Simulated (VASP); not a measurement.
# SbRu (CsCl type) (Pm-3m) in VASP: single point with PBE

Aim: the single point of SbRu (CsCl type) with PBE.

All numbers are computed with VASP 6.6.1; they aren't measurements. Logs are shortened: lines on timing, memory, paths and dates and some standing lists are left out, and cuts for length are marked.

## Step 1: The cell of the first run

The structure is cubic, space group Pm-3m (No. 221). The conventional cell has a = 3.276 Å, b = 3.276 Å, c = 3.276 Å, α = 90.00°, β = 90.00°, γ = 90.00°. Ru (site symmetry m-3m) has 8 Sb at 2.84 Å and 6 Ru at 3.28 Å within 3.7 Å. Sb (site symmetry m-3m) has 8 Ru at 2.84 Å and 6 Sb at 3.28 Å within 3.7 Å.

## Step 2: Single point, PBE

POSCAR reads:

```
SbRu
1.0
    3.2758885208      0.0000000000      0.0000000000
    0.0000000000      3.2758885208      0.0000000000
    0.0000000000      0.0000000000      3.2758885208
Ru Sb
1 1
Direct
    0.0000000000      0.0000000000      0.0000000000
    0.5000000000      0.5000000000      0.5000000000
```

INCAR.step1 reads:

```
PREC = Accurate ; ENCUT = 400
EDIFF = 1E-6 ; ISMEAR = -1
SIGMA = 0.1 ; LREAL = F
LASPH = T ; NELM = 120
ALGO = Normal ; ISIF = 2
LWAVE = F ; LCHARG = T
LMAXMIX = 4 ; GGA = PE
NBANDS = 16 ; GGA_COMPAT = F
NEDOS = 2001 ; LORBIT = 11
```

KPOINTS.step1 reads:

```
Automatic mesh
0
Gamma
  12 12 12
```

INCAR.step2 reads:

```
PREC = Accurate ; ENCUT = 400
EDIFF = 1E-6 ; ISMEAR = -5
SIGMA = 0.1 ; LREAL = F
LASPH = T ; NELM = 120
ALGO = Normal ; ISIF = 2
LWAVE = F ; LCHARG = F
LMAXMIX = 4 ; GGA = PE
LORBIT = 10 ; NBANDS = 16
NEDOS = 1001 ; ICHARG = 11
GGA_COMPAT = F
```

KPOINTS.step2 reads:

```
Automatic mesh
0
Gamma
  18 18 18
```

Potentials or basis: VASP PAW PBE potentials, release 64 (Ru_pv, Sb).

On the command line:

```
$ cat potpaw_PBE.64/Ru_pv/POTCAR potpaw_PBE.64/Sb/POTCAR > POTCAR
$ cp INCAR.step1 INCAR
$ cp KPOINTS.step1 KPOINTS
$ mpirun -np 1 vasp_std > vasp.out
$ cp INCAR.step2 INCAR
$ cp KPOINTS.step2 KPOINTS
$ mpirun -np 1 vasp_std > vasp.out
```

OUTCAR:

```text
PREC = Accurate
   ENCUT = 400
   EDIFF = 1E-6
   ISMEAR = -5
   LREAL = F
   LASPH = T
   NELM = 120
   ISIF = 2
   GGA = PE
   LORBIT = 10
   ICHARG = 11

 ion  position               nearest neighbor table
   1  0.000  0.000  0.000-   2 2.84   2 2.84   2 2.84   2 2.84   2 2.84   2 2.84   2 2.84   2 2.84

   2  0.500  0.500  0.500-   1 2.84   1 2.84   1 2.84   1 2.84   1 2.84   1 2.84   1 2.84   1 2.84

  LATTYP: Found a simple cubic cell.
 ALAT       =     3.2758885208

  Lattice vectors:

 A1 = (   3.2758885208,   0.0000000000,   0.0000000000)
 A2 = (   0.0000000000,   3.2758885208,   0.0000000000)
 A3 = (   0.0000000000,   0.0000000000,   3.2758885208)

Analysis of symmetry for initial positions (statically):
=====================================================================
 Subroutine PRICEL returns:
 Original cell was already a primitive cell.

 Routine SETGRP: Setting up the symmetry group for a
 simple cubic supercell.

 Subroutine GETGRP returns: Found 48 space group operations
 (whereof 48 operations were pure point group operations)
 out of a pool of 48 trial point group operations.

The static configuration has the point symmetry O_h .

Analysis of symmetry for dynamics (positions and initial velocities):
=====================================================================
 Subroutine PRICEL returns:
 Original cell was already a primitive cell.

 Routine SETGRP: Setting up the symmetry group for a
 simple cubic supercell.

 Subroutine GETGRP returns: Found 48 space group operations
 (whereof 48 operations were pure point group operations)
 out of a pool of 48 trial point group operations.

The dynamic configuration has the point symmetry O_h .

 Subroutine INISYM returns: Found 48 space group operations
 (whereof 48 operations are pure point group operations),
 and found     1 'primitive' translations

----------------------------------------------------------------------------------------

                                     Primitive cell

  volume of cell :      35.1550

  direct lattice vectors                    reciprocal lattice vectors
     3.275888521  0.000000000  0.000000000     0.305260693  0.000000000  0.000000000
     0.000000000  3.275888521  0.000000000     0.000000000  0.305260693  0.000000000
     0.000000000  0.000000000  3.275888521     0.000000000  0.000000000  0.305260693

  length of vectors
     3.275888521  3.275888521  3.275888521     0.305260693  0.305260693  0.305260693

  position of ions in fractional coordinates (direct lattice)
     0.000000000  0.000000000  0.000000000
     0.500000000  0.500000000  0.500000000

  ion indices of the primitive-cell ions
   primitive index   ion index
                 1           1
                 2           2

----------------------------------------------------------------------------------------

 KPOINTS: Automatic mesh

Automatic generation of k-mesh.
 Grid dimensions read from file:
 generate k-points for:   18   18   18

 Generating k-lattice:

  Cartesian coordinates                     Fractional coordinates (reciprocal lattice)
     0.016958927  0.000000000  0.000000000     0.055555556  0.000000000  0.000000000
     0.000000000  0.016958927  0.000000000     0.000000000  0.055555556  0.000000000
     0.000000000  0.000000000  0.016958927     0.000000000  0.000000000  0.055555556

  Length of vectors
     0.016958927  0.016958927  0.016958927

  Shift w.r.t. Gamma in fractional coordinates (k-lattice)
     0.000000000  0.000000000  0.000000000

 TETIRR: Found   2900 inequivalent tetrahedra from    34992

 Subroutine IBZKPT returns following result:
 ===========================================

 Found    220 irreducible k-points:

 Following reciprocal coordinates:
            Coordinates               Weight
  0.000000  0.000000  0.000000      1.000000
  0.055556  0.000000  0.000000      6.000000
  0.111111  0.000000  0.000000      6.000000
  0.166667  0.000000  0.000000      6.000000
  0.222222  0.000000  0.000000      6.000000
  0.277778  0.000000  0.000000      6.000000
[... 16 lines left out ...]
  0.277778  0.111111  0.000000     24.000000
  0.333333  0.111111  0.000000     24.000000
 [... further k-points ...]
   k-points           NKPTS =    220   k-points in BZ     NKDIM =    220   number of bands    NBANDS=     16
   number of dos      NEDOS =   1001   number of ions     NIONS =      2
   total plane-waves  NPLWV =  13824
   dimension x,y,z NGX =    24 NGY =   24 NGZ =   24
   dimension x,y,z NGXF=    48 NGYF=   48 NGZF=   48
   ions per type =               1   1
   NGX,Y,Z   is equivalent  to a cutoff of  12.18, 12.18, 12.18 a.u.
   NGXF,Y,Z  is equivalent  to a cutoff of  24.36, 24.36, 24.36 a.u.
 SYSTEM =  unknown system
   PREC   = accura    normal or accurate (medium, high low for compatibility)
   ISTART =      0    job   : 0-new  1-cont  2-samecut
   ICHARG =     11    charge: 1-file 2-atom 10-const
   ISPIN  =      1    spin polarized calculation?
   LNONCOLLINEAR =      F non collinear calculations
   LSORBIT =      F    spin-orbit coupling
   LASPH  =      T    aspherical Exc in radial PAW
   ENCUT  =  400.0 eV  29.40 Ry    5.42 a.u.   5.34  5.34  5.34*2*pi/ulx,y,z
   NELM   =    120;   NELMIN=  2; NELMDL=  0     # of ELM steps
   EDIFF  = 0.1E-05   stopping-criterion for ELM
   LREAL  =      F    real-space projection
   EDIFFG = 0.1E-04   stopping-criterion for IOM
   NSW    =      0    number of steps for IOM
   IBRION =     -1    ionic relax: 0-MD 1-quasi-New 2-CG
   NFREE  =      0    steps in history (QN), initial steepest desc. (CG)
   ISIF   =      2    stress and relaxation
   ISYM   =      2    0-nonsym 1-usesym 2-fastsym
   POTIM  = 0.5000    time-step for ionic-motion
   TEBEG  =    0.0;   TEEND  =   0.0 temperature during run
   PSTRESS=    0.0 pullay stress
   NELECT =      19.0000    total number of electrons
   NUPDOWN=      -1.0000    fix difference up-down
   EMIN   =  10.00;   EMAX   =-10.00  energy-range for DOS
   EFERMI =   0.00;   METHOD = LEGACY
   ISMEAR =    -5;   SIGMA  =   0.10  broadening in eV -4-tet -1-fermi 0-gaus
   EFERMI_NEDOS =   21; number of points for ismear=-14 and -15
   IALGO  =     38    algorithm
   IMIX   =      4    mixing-type and parameters
     AMIX     =   0.40;   BMIX     =  1.00
     AMIX_MAG =   1.60;   BMIX_MAG =  1.00
  volume/ion in A,a.u.               =      17.58       118.62
  Fermi-wavevector in a.u.,A,eV,Ry     =   1.333512  2.519972 24.194617  1.778254
  Thomas-Fermi vector in A             =   2.462365
   LORBIT       =     10    0 simple, 1 ext, 2 COOP (PROOUT), +10 PAW based schemes
   GGA     = PE    functional components
   LHFCALC =     F    Hartree Fock is set to
   AEXX    =    0.0000 exact exchange contribution
   IVDW    =     0    specifies the selected vdW correction
   LEPSILON=     F    determine dielectric tensor
   LRPA    =     F    only Hartree local field effects (RPA)
 non-spin polarized calculation
 Fermi weights with tetrahedron method with Bloechl corrections
  energy-cutoff  :      400.00
  volume of cell :       35.16
 maximum number of plane-waves:       656
 NGX is ok and might be reduce to    24

 number of electron      19.0000003 magnetization

 Free energy of the ion-electron system (eV)
  ---------------------------------------------------
  ext. energy  EPLUGINS =         0.00000000
  ---------------------------------------------------
  free energy    TOTEN  =       -13.01027109 eV

  energy without entropy =      -13.01027109  energy(sigma->0) =      -13.01027109

 E-fermi :  12.1567     XC(G=0): -12.3654

 val. band max:       12.1701892797   @ k =   0.4444   0.3889   0.1111
 cond. band min:      12.1090256142   @ k =   0.5000   0.4444   0.1111
 fundamental gap:     -0.0611636655
 Fermi energy:        12.1567012172

 k-point     1 :       0.0000    0.0000    0.0000
  band No.  band energies     occupation
      1     -30.4043      2.00000
      2     -30.4043      2.00000
      3     -30.4043      2.00000
      4      -1.2336      2.00000
      5       8.5337      2.00000
      6       8.5337      2.00000
[... 8 lines left out ...]
     15      20.4924      0.00000
     16      23.8467      0.00000

 k-point     2 :       0.0556    0.0000    0.0000
  band No.  band energies     occupation
      1     -30.4070      2.00000
      2     -30.4041      2.00000
      3     -30.4041      2.00000
      4      -1.1885      2.00000
      5       8.5010      2.00000
      6       8.5450      2.00000
[... 8 lines left out ...]
     15      20.6558      0.00000
     16      23.8466      0.00000

 k-point     3 :       0.1111    0.0000    0.0000
  band No.  band energies     occupation
      1     -30.4143      2.00000
      2     -30.4037      2.00000
      3     -30.4037      2.00000
      4      -1.0539      2.00000
      5       8.3687      2.00000
      6       8.5777      2.00000
[... 8 lines left out ...]
     15      21.2274      0.00000
     16      23.8462      0.00000

 k-point     4 :       0.1667    0.0000    0.0000
  band No.  band energies     occupation
      1     -30.4251      2.00000
      2     -30.4030      2.00000
      3     -30.4030      2.00000
      4      -0.8328      2.00000
      5       8.0495      2.00000
      6       8.6289      2.00000
[... 8 lines left out ...]
     15      22.2622      0.00000
     16      23.8459      0.00000

 k-point     5 :       0.2222    0.0000    0.0000
  band No.  band energies     occupation
      1     -30.4381      2.00000
      2     -30.4016      2.00000
      3     -30.4016      2.00000
      4      -0.5308      2.00000
      5       7.4878      2.00000
      6       8.6934      2.00000
[... 8 lines left out ...]
     15      23.6089      0.00000
     16      23.8490      0.00000

 k-point     6 :       0.2778    0.0000    0.0000
  band No.  band energies     occupation
      1     -30.4515      2.00000
      2     -30.4001      2.00000
      3     -30.4001      2.00000
      4      -0.1575      2.00000
      5       6.7466      2.00000
      6       8.7643      2.00000
[... 8 lines left out ...]
     15      23.5356      0.00000
     16      23.5357      0.00000
[... 267 lines left out ...]
 k-point    21 :       0.1667    0.1111    0.0000
  band No.  band energies     occupation
      1     -30.4239      2.00000
      2     -30.4121      2.00000
      3     -30.4019      2.00000
      4      -0.6620      2.00000
      5       8.1234      2.00000
      6       8.5025      2.00000
[... 8 lines left out ...]
     15      22.1504      0.00000
     16      23.8458      0.00000

 k-point    22 :       0.2222    0.1111    0.0000
  band No.  band energies     occupation
      1     -30.4369      2.00000
      2     -30.4107      2.00000
      3     -30.4007      2.00000
      4      -0.3674      2.00000
      5       7.5750      2.00000
      6       8.5742      2.00000
[... 8 lines left out ...]
     15      23.0264      0.00000
     16      23.5868      0.00000

 k-point    23 :       0.2778    0.1111    0.0000
  band No.  band energies     occupation
      1     -30.4503      2.00000
      2     -30.4092      2.00000
      3     -30.3993      2.00000
      4      -0.0045      2.00000
      5       6.8527      2.00000
      6       8.6564      2.00000
[... 8 lines left out ...]
     15      22.0435      0.00000
     16      23.5620      0.00000

 k-point    24 :       0.3333    0.1111    0.0000
  band No.  band energies     occupation
      1     -30.4630      2.00000
      2     -30.4079      2.00000
      3     -30.3980      2.00000
      4       0.4076      2.00000
      5       6.0805      2.00000
      6       8.7398      2.00000
[... 8 lines left out ...]
     15      21.0698      0.00000
     16      22.6622      0.00000

 [... further k-points ...]

------------------------ aborting loop because EDIFF is reached ----------------------------------------

  FORCE on cell =-STRESS in cart. coord.  units (eV):
  Direction    XX          YY          ZZ          XY          YZ          ZX
  --------------------------------------------------------------------------------------
  -------------------------------------------------------------------------------------
  Total       -0.1838168     -0.1838168     -0.1838168      0.0000000      0.0000000     -0.0000000
  in kB       -8.3773834     -8.3773834     -8.3773834      0.0000000      0.0000000     -0.0000000
  external PRESSURE =      -8.3773834 kB  Pullay stress =       0.0000000 kB

 VOLUME and BASIS-vectors are now :
 -----------------------------------------------------------------------------
  energy-cutoff  :      400.00
  volume of cell :       35.16
      direct lattice vectors                 reciprocal lattice vectors
     3.275888521  0.000000000  0.000000000     0.305260693  0.000000000  0.000000000
     0.000000000  3.275888521  0.000000000     0.000000000  0.305260693  0.000000000
     0.000000000  0.000000000  3.275888521     0.000000000  0.000000000  0.305260693

 POSITION                                       TOTAL-FORCE (eV/Angst)
 -----------------------------------------------------------------------------------
      0.00000      0.00000      0.00000         0.000000      0.000000      0.000000
      1.63794      1.63794      1.63794         0.000000      0.000000      0.000000
 -----------------------------------------------------------------------------------
    total drift:                                0.000000      0.000000      0.000000

  FREE ENERGIE OF THE ION-ELECTRON SYSTEM (eV)
  ---------------------------------------------------
  free  energy   TOTEN  =       -13.0102710866 eV

  energy  without entropy=      -13.0102710866  energy(sigma->0) =      -13.01027109

 total charge

# of ion       s       p       d       tot
------------------------------------------
    1        0.254   6.171   6.182  12.607
    2        1.143   1.167   0.103   2.413
--------------------------------------------------
tot          1.398   7.338   6.285  15.021
```

It took 28 s on 1 thread of Intel Xeon 8481C, shared host; peak memory 0.2 GiB.

Results:

- Valence electrons inside the program's atomic spheres: Ru 12.61; Sb 2.41

Levels at points of the mesh, in eV from the Fermi level:
| k point | band 7 | band 8 | band 9 | band 10 | band 11 | band 12 |
| --- | --- | --- | --- | --- | --- | --- |
| (0.00, 0.00, 0.00) | -1.05 | -1.05 | -1.05 | 0.78 | 0.78 | 0.78 |
| (0.50, 0.00, 0.00) | -3.05 | -3.05 | -1.02 | 0.11 | 5.93 | 5.93 |
| (0.50, 0.50, 0.00) | -3.44 | -1.92 | -1.92 | -0.07 | 0.58 | 2.54 |
| (0.50, 0.50, 0.50) | -6.13 | 0.00 | 0.00 | 2.19 | 2.19 | 2.19 |

Caveat: spin-orbit coupling is left out, which moves the levels of the heavy elements; an odd number of electrons without spin polarisation forces a metal; a magnetic or distorted state may lie lower.
